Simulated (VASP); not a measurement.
# 1T-TiS2 monolayer and its bilayer, part 5 of 5

Aim: relax 1T-TiS2 monolayer, place its levels against the vacuum, then find how two sheets stack and bind.

VASP 6.6.1; PBE with D3(BJ), no spin polarisation; plane waves and PAW (Ti, S).

So far. Step 11 (A rigid stacking): Energy at zero smearing: -41.45652 eV. Step 12 (Relaxing the bilayer): The run ended after 35 ionic steps, 0.034 eV below its first step, once the forces on the free atoms met EDIFFG = -0.015.

**13. Levels and bands of the bilayer (continued)**

From OUTCAR (step 13):

```text
   NELECT =      32.0000    total number of electrons

 E-fermi :  -1.4618

 k-point     1 :       0.0000    0.0000    0.0000
  band No.  band energies     occupation
    ...
      8      -4.1285      2.00000
      9      -4.0970      2.00000
     10      -4.0970      2.00000
     11      -3.4348      2.00000
     12      -2.1484      2.00000
     13      -1.3497      0.00000
     14      -1.3497      0.00000
     15      -1.2311      0.00000
     16      -1.2311      0.00000
     17      -0.9495      0.00000
    ...

 Edisp (eV)   -2.04109

  Total      -0.27681    -0.27681    -0.07841     0.00000     0.00000     0.00000
  in kB      -1.75699    -1.75699    -0.49769     0.00000     0.00000     0.00000
  external pressure =       -1.34 kB  Pullay stress =        0.00 kB

 POSITION                                       TOTAL-FORCE (eV/Angst)
 -----------------------------------------------------------------------------------
      0.00000      0.00000     10.13835        -0.000000     -0.000000      0.005738
      0.00000      0.00000     15.70682        -0.000000      0.000000     -0.005738
     -0.00000      1.93884      8.69816        -0.000000      0.000000      0.003385
      1.67909      0.96942     11.56809         0.000000      0.000000     -0.008100
     -0.00000      1.93884     14.27708        -0.000000      0.000000      0.008100
      1.67909      0.96942     17.14701         0.000000     -0.000000     -0.003385
 -----------------------------------------------------------------------------------
    total drift:                                0.000000      0.000000      0.000000

  FREE ENERGIE OF THE ION-ELECTRON SYSTEM (eV)
  ---------------------------------------------------
  free  energy   TOTEN  =       -41.5056506586 eV

  energy  without entropy=      -41.5050549031  energy(sigma->0) =      -41.50535278

 vacuum level on the upper side and lower side of the slab         4.351         4.351

[... 8 parts as in an earlier step ...]

[... 10 further parts left out ...]
```

Numbers from this step:

* electronic cycles: 29
* vacuum levels: 4.351, 4.351 eV
* work functions of the upper and lower face: 5.813, 5.813 eV

Electronic bands along the path, in eV, zero at the Fermi level; # counts the bands kept:

```
          point     #9    #10    #11    #12    #13   #14   #15   #16
              Γ   0.11   0.11   0.23   0.23   0.51  0.51  0.52  0.52
0.46 of the way  -1.27  -1.11  -0.97  -0.73   0.41  0.50  1.51  1.57
              M  -2.28  -1.54  -1.37  -1.16  -0.03  0.13  1.60  1.60
0.54 of the way  -2.53  -2.30  -2.16  -1.86   0.76  0.94  1.66  1.67
              K  -2.56  -2.49  -2.31  -2.31   1.29  1.29  1.57  1.57
0.46 of the way  -2.15  -2.14  -1.30  -1.11   0.79  0.89  1.31  1.51
              Γ   0.11   0.11   0.23   0.23   0.51  0.51  0.52  0.52
```

Of the projections kept (Ti, S), the largest for each band there; the rest of the weight can lie on other orbitals:

```
point      #9     #10     #11     #12      #13      #14      #15      #16
    Γ  S 0.92  S 0.92  S 0.91  S 0.91  Ti 0.99  Ti 0.99  Ti 0.99  Ti 0.99
    M  S 0.73  S 0.78  S 0.79  S 0.79  Ti 0.89  Ti 0.85  Ti 1.00  Ti 1.00
    K  S 0.61  S 0.72  S 0.59  S 0.59  Ti 0.97  Ti 0.97  Ti 0.90  Ti 0.90
    Γ  S 0.92  S 0.92  S 0.91  S 0.91  Ti 0.99  Ti 0.99  Ti 0.99  Ti 0.99
```

Zero at the Fermi level. The planar average of the electrostatic potential by height:

| height (Å) | planar average of the electrostatic potential (eV) |
| --- | --- |
| 0 | 5.81 |
| 1 | 5.81 |
| 2 | 5.81 |
| 3 | 5.81 |
| 4 | 5.81 |
| 5 | 5.81 |
| 6 | 5.80 |
| 7 | 5.60 |
| 8 | 0.559 |
| 9 | -10.4 |
| 10 | -3.81 |
| 11 | -6.37 |
| 12 | -5.79 |
| 13 | 4.41 |
| 14 | -9.26 |
| 15 | -4.30 |
| 16 | -3.57 |
| 17 | -11.9 |
| 18 | 2.82 |
| 19 | 5.68 |
| 20 | 5.81 |
| 21 | 5.81 |
| 22 | 5.81 |
| 23 | 5.81 |
| 24 | 5.81 |
| 25 | 5.81 |

Density of states in the PAW spheres, an atom over height of the layer and energy from the Fermi level.

Ten even steps from '0' (0.00 states/eV) to '9' (2.04 states/eV), each cell a mean:
```
050050
010010
000000
111111
222222
322223
222222
342243
595595
232232
221122
331133
232232
022220
011110
000000
000000
000000
000000
000000
000000
000000
```
Columns: height of the layer (Å) from 8.7 to 17.1 (not evenly spaced); rows upwards: energy from the Fermi level (eV) from -7.9 to 0.5.

The map of layer states is cut here 0.5 eV above the Fermi level, so it leaves out the states above that.

The vacuum level lies 5.81 eV above the Fermi level at the upper face; both faces agree, as the slab has next to no dipole.

The program found no field-free point at its default tolerance, but its printed level agrees with the flat part of the planar average.

On this mesh the fine structure of the density of states is sampling noise, and high empty states may be cut by the number of bands.

**14. Derived quantities**

This step: monolayer and bilayer, PBE + D3(BJ); plane waves and PAW (VASP 6.6.1).

This step runs nothing: it gathers the runs above.

This step gave:

```
polarisability per area of the slab or monolayer : 0.3867 Å
binding energy                                   : -32.29 meV/Å²
interlayer gap                                   : 2.709 Å
bilayer gap                                      : 0 eV
bilayer level below vacuum                       : 5.813 eV
lattice a                                        : 3.358 Å
lattice b                                        : 3.358 Å
thickness                                        : 2.873 Å
monolayer gap                                    : 0 eV
```

VASP counts both for electrons: a positive EFIELD is a field along -c, and a positive dipole, in electrons times A, points along -c. Field, by row:

```csv
EFIELD (eV/Å),dipole along z of the monolayer (e Å),energy change of the monolayer (eV)
-0.1,-0.02623,-0.001313
0,0,0
0.1,0.02623,-0.001313
```

Rigid sheets, 3.1 Å apart. Stackings, by row:

```
                              stacking  energy above the lowest (meV/Å²)
     same orientation, shift 0.00 0.00                                 0
turned by 180 degrees, shift 0.33 0.67                             1.481
     same orientation, shift 0.67 0.33                             2.346
turned by 180 degrees, shift 0.00 0.00                             7.524
     same orientation, shift 0.33 0.67                             7.829
```

The polarisability is the slope of the dipole against the field, as a volume for each unit of area.

**15. Summary of results**

| Property | Result |
| --- | --- |
| lattice a | 3.36 Å |
| monolayer gap | 0 eV |
| binding energy | -32.3 meV/Å² |
| interlayer gap | 2.71 Å |
| bilayer gap | 0 eV |
| polarisability per area of the slab or monolayer | 0.387 Å |

**Reading.** The monolayer relaxes to a = 3.358 Å and has no gap. The work function is 5.74 eV at both faces. Of 5 rigid stackings the lowest has the upper sheet in the same orientation and shifted by (0.00, 0.00) in cell vectors, and the highest lies 7.8 meV/Å² above it. Relaxed, the sheets lie 2.71 Å apart and bind by 32.3 meV/Å². The next stacking lies close, and only the lowest was relaxed, so the order could change. All runs are without spin polarisation. The bilayer keeps the monolayer's lattice, and only high-symmetry stackings were tried. The smallest cell can't hold a superstructure such as a charge-density wave.

Wall times in the study that this comes from, which may hold more runs than are used here (VASP, PBE+D3(BJ), TiS2, k-mesh 12×12×1, cutoff 350 eV), all on 4 MPI ranks of Intel Xeon 6975P-C (Granite Rapids), shared host:

| run | atoms | runs | wall time |
| --- | --- | --- | --- |
| cell relaxation | 3 | 2 | 6 to 21 s each |
| SCF and bands | 3 | 1 | 8.8 s |
| SCF | 3 | 2 | 5.4 to 6.2 s each |
| SCF | 6 | 5 | 6.8 to 9.4 s each |
| relaxation of atoms | 6 | 1 | 1.8 min |
| SCF and bands | 6 | 1 | 14 s |

[Lines on the potential files, build, host, timing and source positions are cut from VASP's logs without a mark.]

[Logs are printed without paths, hosts, clocks, repeated set-up lines and the standing remarks that a program may print on its own settings, such as how far it seeks lower states.]

[Hosts, paths, dates, database ids (printed as entryN), source tags and the programs' standing remarks are cut or masked in the printed files.]

[Runs that stopped without an error message from VASP are left out.]

[In band tables of VASP the shares of atoms and orbitals are scaled to a sum of 1 inside the atoms' spheres.]
